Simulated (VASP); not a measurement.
Data:

```xyz
8
Lattice="6.6560 0.0000 0.0000 0.0000 4.7065 0.0000 0.0000 0.0000 24.8681" Properties=species:S:1:pos:R:3 pbc="T T T"
Hg     6.3932     0.0000    15.2756
Hg     3.2993     2.3532    14.1030
Hg     6.6273     0.0000    10.7650
Hg     3.0652     2.3532     9.5925
Te     1.8192     0.0000    13.3971
Te     5.1282     2.3532    16.2335
Te     1.8002     0.0000     8.6346
Te     5.1472     2.3532    11.4710
```

Level of theory: PBE GGA, VASP's PBE PAW potentials (set 64) (plane waves; VASP). Numerical set-up: PREC = Normal, 400 eV cut-off, 3×4×1 Γ-centred mesh, Gaussian smearing of 0.050 eV, potentials Hg Te.

Unless said otherwise, spin-orbit coupling is left out, though it shifts the bands of the heavy elements here.

**Question.** What does the run give for the energy per atom (σ→0), band gap (on the k-mesh) with the smallest direct gap where there is one?

**Answer.** 
- band gap (on the k-mesh): 0.63 eV
- smallest direct gap (on the k-mesh): 0.63 eV
- energy per atom (σ→0): -1.767 eV/atom

The absolute energy has meaning only against runs of the same code, potentials and settings.

The cell is a thin slab with vacuum, built from HgTe (zinc blende): (110) face.
